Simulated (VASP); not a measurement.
Output of a VASP run:

OUTCAR:
```


   1 f  =    7.202048 THz    45.251805 2PiTHz  240.234475 cm-1    29.785265 meV

   2 f  =    6.739888 THz    42.347964 2PiTHz  224.818460 cm-1    27.873924 meV

   3 f  =    6.456827 THz    40.569443 2PiTHz  215.376580 cm-1    26.703281 meV

   4 f  =    6.315800 THz    39.683344 2PiTHz  210.672424 cm-1    26.120040 meV

   5 f  =    6.270127 THz    39.396370 2PiTHz  209.148923 cm-1    25.931150 meV

   6 f  =    5.527902 THz    34.732831 2PiTHz  184.390952 cm-1    22.861554 meV

   7 f  =    4.302210 THz    27.031580 2PiTHz  143.506266 cm-1    17.792501 meV

   8 f  =    4.251351 THz    26.712025 2PiTHz  141.809799 cm-1    17.582166 meV

   9 f  =    4.017615 THz    25.243417 2PiTHz  134.013196 cm-1    16.615511 meV

  10 f  =    3.549661 THz    22.303175 2PiTHz  118.403932 cm-1    14.680210 meV

  11 f  =    3.293356 THz    20.692766 2PiTHz  109.854532 cm-1    13.620220 meV

  12 f  =    3.140283 THz    19.730983 2PiTHz  104.748580 cm-1    12.987163 meV

  13 f  =    3.130530 THz    19.669702 2PiTHz  104.423252 cm-1    12.946827 meV

  14 f  =    2.842006 THz    17.856853 2PiTHz   94.799132 cm-1    11.753589 meV

  15 f  =    2.319024 THz    14.570860 2PiTHz   77.354328 cm-1     9.590710 meV

  16 f/i=    0.015784 THz     0.099176 2PiTHz    0.526511 cm-1     0.065279 meV

  17 f/i=    0.019931 THz     0.125228 2PiTHz    0.664813 cm-1     0.082426 meV

  18 f/i=    0.021382 THz     0.134347 2PiTHz    0.713225 cm-1     0.088429 meV

 ELASTIC MODULI CONTR FROM IONIC RELAXATION (kBar)
 Direction    XX          YY          ZZ          XY          YZ          ZX
 --------------------------------------------------------------------------------
 XX        -160.4577    240.1618   -299.8479     -0.0000      0.0000      0.0000
 YY         240.1618   -360.1158    462.7426      0.0000     -0.0000     -0.0000
 ZZ        -299.8479    462.7426   -855.8800     -0.0000     -0.0000      0.0000
 XY          -0.0000      0.0000     -0.0000   -220.7948     -0.0000     -0.0000
 YZ           0.0000     -0.0000     -0.0000     -0.0000    -11.0513      0.0000
 ZX           0.0000     -0.0000      0.0000     -0.0000      0.0000   -302.5810
 --------------------------------------------------------------------------------
```
(Selected blocks of OUTCAR.)

File POSCAR:
```
Ge2Pt
1
    5.7411200000     0.0000000000     0.0000000000
    0.0000000000     6.2216300000     0.0000000000
    0.0000000000     0.0000000000     2.9887600000
Ge Pt
4 2
Direct
  0.8303900000   0.3732000000   0.0000000000
  0.1696100000   0.6268000000   0.0000000000
  0.3303900000   0.1268000000   0.5000000000
  0.6696100000   0.8732000000   0.5000000000
  0.0000000000   0.0000000000   0.0000000000
  0.5000000000   0.5000000000   0.5000000000
```

Reconstruct the remaining input files.

This is not unique; one that fits is the input of the run itself, LDA (Ceperley-Alder, Perdew-Zunger), plane waves, VASP's LDA PAW potentials (set 64).

File KPOINTS:
```
Automatic mesh
0
Gamma
3 3 6
0 0 0
```

### INCAR
```
! general
SYSTEM    =  Ge2Pt
PREC      =  Accurate
ENCUT     =  300   ! plane-wave cut-off (eV)
LREAL     =  .False.
LASPH     =  .True.

! electronic loop
EDIFF     =  1E-8   ! SCF stop (eV)
NELM      =  100   ! most electronic steps
ALGO      =  Normal   ! blocked Davidson
LMAXMIX   =  6   ! l cut-off of mixed one-centre charges

! smearing
ISMEAR    =  -1   ! Fermi-Dirac
SIGMA     =  0.05

! ions
IBRION    =  8
NSW       =  1   ! most ionic steps
ISIF      =  2   ! forces and stress, cell fixed

! output
LWAVE     =  .False.
LCHARG    =  .False.

! other
LEPSILON  =  .False.
```

POTCAR, in this order: Ge_d Pt (LDA.64 set). Program: vasp_std.

At this cut-off the stress carries a Pulay error, which pulls relaxed volumes low.

The structure comes from a computed database's Ge2Pt entry (Pnnm); how it stands against other phases isn't given here. The cell was not relaxed at this level. The k-mesh is coarse (spacing up to 0.36 per Å, 2π included), so the numbers may not be converged in it. The run is one of a series of settings (EDIFF = 1E-8, IBRION = 8, LEPSILON = .FALSE., NSW = 1 against the base run), some of them coarse on purpose.
